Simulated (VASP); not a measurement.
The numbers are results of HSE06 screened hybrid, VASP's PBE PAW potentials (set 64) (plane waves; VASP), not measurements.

Input for VASP

File KPOINTS:
```
Automatic mesh
0
Gamma
  2 2 2
0 0 0
```

File POSCAR:
```
VN
1
    0.0000000000     2.0700000000     2.0700000000
    2.0700000000     0.0000000000     2.0700000000
    2.0700000000     2.0700000000     0.0000000000
V N
1 1
Direct
  0.0000000000   0.0000000000   0.0000000000
  0.5000000000   0.5000000000   0.5000000000
```

### INCAR
```
! general
SYSTEM    =  VN
PREC      =  Accurate
ENCUT     =  520   ! plane-wave cut-off (eV)
LREAL     =  .False.   ! projection in real space or not
LASPH     =  .True.
ISYM      =  3

! electronic loop
EDIFF     =  1E-6   ! SCF stop (eV)
NELM      =  100
ALGO      =  Normal   ! blocked Davidson
LMAXMIX   =  4   ! l cut-off of mixed one-centre charges

! smearing
ISMEAR    =  1   ! Methfessel-Paxton
SIGMA     =  0.1   ! width (eV)

! functional
GGA       =  PE
LHFCALC   =  .True.
AEXX      =  0.25
HFSCREEN  =  0.2   ! 1/Angstrom
PRECFOCK  =  Fast

! ions
ISIF      =  2

! output
LWAVE     =  .False.
LCHARG    =  .False.
```

POTCAR, in this order: V_sv N (PBE.64 set). Program: vasp_std.

Output of the run:

OUTCAR:
```
 ion  position               nearest neighbor table
   1  0.000  0.000  0.000-   2 2.07   2 2.07   2 2.07   2 2.07   2 2.07   2 2.07
   2  0.500  0.500  0.500-   1 2.07   1 2.07   1 2.07   1 2.07   1 2.07   1 2.07
  LATTYP: Found a face centered cubic cell.
 ALAT       =     4.1400000000
 Subroutine PRICEL returns:
 Original cell was already a primitive cell.
 Subroutine GETGRP returns: Found 48 space group operations
The static configuration has the point symmetry O_h .
The dynamic configuration has the point symmetry O_h .
 Subroutine INISYM returns: Found 48 space group operations
 Subroutine IBZKPT returns following result:
 Found      3 irreducible k-points:

 Following reciprocal coordinates:
            Coordinates               Weight
  0.000000  0.000000  0.000000      1.000000
  0.500000  0.000000  0.000000      4.000000
  0.500000  0.500000  0.000000      3.000000
 Subroutine IBZKPT_HF returns following result:
   k-points           NKPTS =      3   k-points in BZ     NKDIM =      8   number of bands    NBANDS=     13
   number of dos      NEDOS =    301   number of ions     NIONS =      2
   total plane-waves  NPLWV =  13824
   dimension x,y,z NGX =    24 NGY =   24 NGZ =   24
   dimension x,y,z NGXF=    48 NGYF=   48 NGZF=   48
   ions per type =               1   1
   PREC   = accura    normal or accurate (medium, high low for compatibility)
   ISTART =      0    job   : 0-new  1-cont  2-samecut
   ICHARG =      2    charge: 1-file 2-atom 10-const
   ISPIN  =      1    spin polarized calculation?
   LNONCOLLINEAR =      F non collinear calculations
   LSORBIT =      F    spin-orbit coupling
   INIWAV =      1    electr: 0-lowe 1-rand  2-diag
   ENCUT  =  520.0 eV  38.22 Ry    6.18 a.u.   5.44  5.44  5.44*2*pi/ulx,y,z
   NELM   =    100;   NELMIN=  2; NELMDL= -5     # of ELM steps
   EDIFF  = 0.1E-05   stopping-criterion for ELM
   LREAL  =      F    real-space projection
   NLSPLINE    = F    spline interpolate recip. space projectors
   LMAXMIX     =    4 max onsite mixed and CHGCAR
   VOSKOWN=      0    Vosko Wilk Nusair interpolation
...
```

**OSZICAR**
```
...
DAV:  12    -0.236059650748E+02    0.38241E-03   -0.33954E-04    83   0.300E-01    0.244E-01
DAV:  13    -0.236059823514E+02   -0.17277E-04   -0.12974E-04    83   0.178E-01    0.163E-01
DAV:  14    -0.236060083449E+02   -0.25994E-04   -0.22486E-05    83   0.647E-02    0.953E-02
DAV:  15    -0.236061023251E+02   -0.93980E-04   -0.88321E-06    83   0.435E-02    0.544E-02
DAV:  16    -0.236061961130E+02   -0.93788E-04   -0.45052E-06    67   0.351E-02    0.325E-02
DAV:  17    -0.236062484959E+02   -0.52383E-04   -0.29191E-06    75   0.304E-02    0.200E-02
DAV:  18    -0.236063407409E+02   -0.92245E-04   -0.17907E-06    67   0.258E-02    0.122E-02
DAV:  19    -0.236063499230E+02   -0.91821E-05   -0.13714E-06    67   0.231E-02    0.759E-03
DAV:  20    -0.236064224595E+02   -0.72537E-04   -0.11822E-06    59   0.224E-02    0.455E-03
DAV:  21    -0.236064037857E+02    0.18674E-04   -0.11028E-06    64   0.211E-02    0.298E-03
DAV:  22    -0.236064565124E+02   -0.52727E-04   -0.10818E-06    64   0.210E-02    0.172E-03
DAV:  23    -0.236064239975E+02    0.32515E-04   -0.10692E-06    64   0.205E-02    0.115E-03
DAV:  24    -0.236064628142E+02   -0.38817E-04   -0.10645E-06    64   0.204E-02    0.725E-04
DAV:  25    -0.236064257168E+02    0.37097E-04   -0.10582E-06    64   0.203E-02    0.428E-04
DAV:  26    -0.236064567072E+02   -0.30990E-04   -0.10531E-06    54   0.202E-02    0.403E-04
DAV:  27    -0.236064198354E+02    0.36872E-04   -0.10489E-06    54   0.202E-02    0.219E-04
DAV:  28    -0.236064475123E+02   -0.27677E-04   -0.10450E-06    54   0.202E-02    0.261E-04
DAV:  29    -0.236064126627E+02    0.34850E-04   -0.10428E-06    54   0.202E-02    0.169E-04
DAV:  30    -0.236064396847E+02   -0.27022E-04   -0.10408E-06    54   0.202E-02    0.159E-04
DAV:  31    -0.236064069829E+02    0.32702E-04   -0.10399E-06    54   0.202E-02    0.122E-04
DAV:  32    -0.236064345499E+02   -0.27567E-04   -0.10392E-06    54   0.202E-02    0.823E-05
DAV:  33    -0.236064034485E+02    0.31101E-04   -0.10389E-06    54   0.202E-02    0.747E-05
DAV:  34    -0.236064318677E+02   -0.28419E-04   -0.10387E-06    54   0.202E-02    0.349E-05
DAV:  35    -0.236064017152E+02    0.30152E-04   -0.10387E-06    54   0.202E-02    0.396E-05
DAV:  36    -0.236064308671E+02   -0.29152E-04   -0.10386E-06    54   0.202E-02    0.151E-05
DAV:  37    -0.236064011472E+02    0.29720E-04   -0.10386E-06    54   0.202E-02    0.212E-05
DAV:  38    -0.236064307851E+02   -0.29638E-04   -0.10385E-06    54   0.202E-02    0.134E-05
DAV:  39    -0.236064011864E+02    0.29599E-04   -0.10385E-06    54   0.202E-02    0.163E-05
DAV:  40    -0.236064310788E+02   -0.29892E-04   -0.10385E-06    54   0.202E-02    0.126E-05
DAV:  41    -0.236064014446E+02    0.29634E-04   -0.10385E-06    54   0.202E-02    0.147E-05
DAV:  42    -0.236064314350E+02   -0.29990E-04   -0.10385E-06    54   0.201E-02    0.989E-06
DAV:  43    -0.236064017168E+02    0.29718E-04   -0.10384E-06    54   0.202E-02    0.129E-05
DAV:  44    -0.236064317146E+02   -0.29998E-04   -0.10384E-06    54   0.201E-02    0.794E-06
DAV:  45    -0.236064019173E+02    0.29797E-04   -0.10384E-06    54   0.202E-02    0.109E-05
DAV:  46    -0.236064318897E+02   -0.29972E-04   -0.10384E-06    54   0.201E-02    0.741E-06
DAV:  47    -0.236064020353E+02    0.29854E-04   -0.10384E-06    54   0.202E-02    0.948E-06
DAV:  48    -0.236064319764E+02   -0.29941E-04   -0.10384E-06    54   0.201E-02    0.760E-06
DAV:  49    -0.236064020906E+02    0.29886E-04   -0.10384E-06    54   0.202E-02    0.860E-06
DAV:  50    -0.236064320042E+02   -0.29914E-04   -0.10384E-06    54   0.201E-02    0.780E-06
DAV:  51    -0.236064021040E+02    0.29900E-04   -0.10384E-06    54   0.202E-02    0.815E-06
DAV:  52    -0.236064320027E+02   -0.29899E-04   -0.10384E-06    54   0.201E-02    0.798E-06
DAV:  53    -0.236064020990E+02    0.29904E-04   -0.10384E-06    54   0.201E-02    0.795E-06
DAV:  54    -0.236064319894E+02   -0.29890E-04   -0.10384E-06    54   0.201E-02    0.797E-06
DAV:  55    -0.236064020887E+02    0.29901E-04   -0.10384E-06    54   0.201E-02    0.789E-06
DAV:  56    -0.236064319762E+02   -0.29888E-04   -0.10384E-06    54   0.201E-02    0.797E-06
DAV:  57    -0.236064020788E+02    0.29897E-04   -0.10384E-06    54   0.202E-02    0.789E-06
DAV:  58    -0.236064319661E+02   -0.29887E-04   -0.10384E-06    54   0.201E-02    0.795E-06
DAV:  59    -0.236064020703E+02    0.29896E-04   -0.10384E-06    54   0.202E-02    0.801E-06
DAV:  60    -0.236064319606E+02   -0.29890E-04   -0.10384E-06    54   0.201E-02    0.796E-06
DAV:  61    -0.236064020672E+02    0.29893E-04   -0.10384E-06    54   0.201E-02    0.789E-06
DAV:  62    -0.236064319570E+02   -0.29890E-04   -0.10384E-06    54   0.201E-02    0.789E-06
DAV:  63    -0.236064020658E+02    0.29891E-04   -0.10384E-06    54   0.201E-02    0.791E-06
DAV:  64    -0.236064319563E+02   -0.29891E-04   -0.10384E-06    54   0.201E-02    0.790E-06
DAV:  65    -0.236064020640E+02    0.29892E-04   -0.10384E-06    54   0.201E-02    0.791E-06
DAV:  66    -0.236064319573E+02   -0.29893E-04   -0.10384E-06    54   0.201E-02    0.788E-06
DAV:  67    -0.236064020657E+02    0.29892E-04   -0.10384E-06    54   0.201E-02    0.793E-06
DAV:  68    -0.236064319580E+02   -0.29892E-04   -0.10384E-06    54   0.201E-02    0.792E-06
DAV:  69    -0.236064020662E+02    0.29892E-04   -0.10384E-06    54   0.202E-02    0.797E-06
DAV:  70    -0.236064319584E+02   -0.29892E-04   -0.10383E-06    54   0.201E-02    0.794E-06
DAV:  71    -0.236064020652E+02    0.29893E-04   -0.10384E-06    54   0.201E-02    0.792E-06
DAV:  72    -0.236064319588E+02   -0.29894E-04   -0.10380E-06    54   0.202E-02    0.110E-05
DAV:  73    -0.236064020667E+02    0.29892E-04   -0.10380E-06    54   0.202E-02    0.109E-05
DAV:  74    -0.236064319600E+02   -0.29893E-04   -0.10378E-06    54   0.201E-02    0.809E-06
DAV:  75    -0.236064020654E+02    0.29895E-04   -0.10383E-06    54   0.202E-02    0.813E-06
DAV:  76    -0.236064319587E+02   -0.29893E-04   -0.10383E-06    54   0.201E-02    0.795E-06
DAV:  77    -0.236064020653E+02    0.29893E-04   -0.10384E-06    54   0.202E-02    0.797E-06
DAV:  78    -0.236064319592E+02   -0.29894E-04   -0.10383E-06    54   0.201E-02    0.795E-06
DAV:  79    -0.236064020657E+02    0.29893E-04   -0.10384E-06    54   0.202E-02    0.800E-06
DAV:  80    -0.236064319596E+02   -0.29894E-04   -0.10384E-06    54   0.201E-02    0.794E-06
DAV:  81    -0.236064020656E+02    0.29894E-04   -0.10384E-06    54   0.202E-02    0.799E-06
DAV:  82    -0.236064319602E+02   -0.29895E-04   -0.10384E-06    54   0.201E-02    0.798E-06
DAV:  83    -0.236064020652E+02    0.29895E-04   -0.10384E-06    54   0.202E-02    0.805E-06
DAV:  84    -0.236064319584E+02   -0.29893E-04   -0.10384E-06    54   0.201E-02    0.802E-06
DAV:  85    -0.236064020654E+02    0.29893E-04   -0.10384E-06    54   0.201E-02    0.794E-06
DAV:  86    -0.236064319606E+02   -0.29895E-04   -0.10384E-06    54   0.201E-02    0.799E-06
DAV:  87    -0.236064020664E+02    0.29894E-04   -0.10384E-06    54   0.202E-02    0.813E-06
DAV:  88    -0.236064319589E+02   -0.29893E-04   -0.10383E-06    54   0.201E-02    0.805E-06
DAV:  89    -0.236064020653E+02    0.29894E-04   -0.10384E-06    54   0.201E-02    0.795E-06
DAV:  90    -0.236064319587E+02   -0.29893E-04   -0.10384E-06    54   0.201E-02    0.795E-06
DAV:  91    -0.236064020647E+02    0.29894E-04   -0.10384E-06    54   0.201E-02    0.797E-06
DAV:  92    -0.236064319606E+02   -0.29896E-04   -0.10383E-06    54   0.202E-02    0.815E-06
DAV:  93    -0.236064020661E+02    0.29895E-04   -0.10384E-06    54   0.202E-02    0.815E-06
DAV:  94    -0.236064319601E+02   -0.29894E-04   -0.10384E-06    54   0.201E-02    0.794E-06
DAV:  95    -0.236064020652E+02    0.29895E-04   -0.10384E-06    54   0.201E-02    0.795E-06
DAV:  96    -0.236064319591E+02   -0.29894E-04   -0.10383E-06    54   0.201E-02    0.796E-06
DAV:  97    -0.236064020658E+02    0.29893E-04   -0.10384E-06    54   0.201E-02    0.797E-06
DAV:  98    -0.236064319601E+02   -0.29894E-04   -0.10383E-06    54   0.201E-02    0.795E-06
DAV:  99    -0.236064020654E+02    0.29895E-04   -0.10384E-06    54   0.202E-02    0.797E-06
DAV: 100    -0.236064319597E+02   -0.29894E-04   -0.10384E-06    54   0.201E-02
   1 F= -.23606432E+02 E0= -.23606855E+02  d E =0.126839E-02
```

File OUTCAR:
```
------------------------ aborting loop EDIFF was not reached (unconverged)  ----------------------------
  FORCE on cell =-STRESS in cart. coord.  units (eV):
  Direction    XX          YY          ZZ          XY          YZ          ZX
  --------------------------------------------------------------------------------------
  Total       -2.3557643     -2.3557643     -2.3557643     -0.0000000     -0.0000000     -0.0000000
  in kB     -212.7655895   -212.7655895   -212.7655895     -0.0000000     -0.0000000     -0.0000000
  external PRESSURE =    -212.7655895 kB  Pullay stress =       0.0000000 kB
  volume of cell :       17.74
      direct lattice vectors                 reciprocal lattice vectors
     0.000000000  2.070000000  2.070000000    -0.241545894  0.241545894  0.241545894
     2.070000000  0.000000000  2.070000000     0.241545894 -0.241545894  0.241545894
     2.070000000  2.070000000  0.000000000     0.241545894  0.241545894 -0.241545894
  FREE ENERGIE OF THE ION-ELECTRON SYSTEM (eV)
  ---------------------------------------------------
  free  energy   TOTEN  =       -23.6064319597 eV

  energy  without entropy=      -23.6077003503  energy(sigma->0) =      -23.60685476

  exchange ACFDT corr.  =         0.00000000  see jH, gK, PRB 81, 115126
```
(Selected blocks of OUTCAR.)

stdout:
```
...
 -----------------------------------------------------------------------------
|                                                                             |
|           W    W    AA    RRRRR   N    N  II  N    N   GGGG   !!!           |
|           W    W   A  A   R    R  NN   N  II  NN   N  G    G  !!!           |
|           W    W  A    A  R    R  N N  N  II  N N  N  G       !!!           |
|           W WW W  AAAAAA  RRRRR   N  N N  II  N  N N  G  GGG   !            |
|           WW  WW  A    A  R   R   N   NN  II  N   NN  G    G                |
|           W    W  A    A  R    R  N    N  II  N    N   GGGG   !!!           |
|                                                                             |
|     The electronic self-consistency was not achieved in the given           |
|     number of steps (NELM). The forces and other quantities evaluated       |
|     might not be reliable so examine the results carefully. If you find     |
|     spurious results, we suggest increasing NELM, if you were close to      |
|     convergence or switching to a different ALGO or adjusting the           |
|     density mixing parameters otherwise.                                    |
|                                                                             |
 -----------------------------------------------------------------------------

 -----------------------------------------------------------------------------
|                                                                             |
|           W    W    AA    RRRRR   N    N  II  N    N   GGGG   !!!           |
|           W    W   A  A   R    R  NN   N  II  NN   N  G    G  !!!           |
|           W    W  A    A  R    R  N N  N  II  N N  N  G       !!!           |
|           W WW W  AAAAAA  RRRRR   N  N N  II  N  N N  G  GGG   !            |
|           WW  WW  A    A  R   R   N   NN  II  N   NN  G    G                |
|           W    W  A    A  R    R  N    N  II  N    N   GGGG   !!!           |
|                                                                             |
|     Your highest band is occupied at some k-points! Unless you are          |
|     performing a calculation for an insulator or semiconductor, without     |
|     unoccupied bands, you have included TOO FEW BANDS!! Please increase     |
|     the parameter NBANDS in file INCAR to ensure that the highest band      |
|     is unoccupied at all k-points. It is always recommended to include      |
|     a few unoccupied bands to accelerate the convergence of                 |
|     molecular-dynamics runs (even for insulators or semiconductors),        |
|     since the presence of unoccupied bands improves wavefunction            |
|     prediction and helps to suppress 'band-crossings'.                      |
|                                                                             |
 -----------------------------------------------------------------------------

   1 F= -.23606432E+02 E0= -.23606855E+02  d E =0.126839E-02
```

Convergence was not reached.

The compound is VN in the rock salt structure, which distorts at low temperature. The cell was not relaxed at this level. The k-mesh is coarse (spacing up to 1.31 per Å, 2π included), so the numbers may not be converged in it. The run is not spin-polarised, so no magnetic state was tried. VASP warned that the highest band is occupied, so more bands are needed.
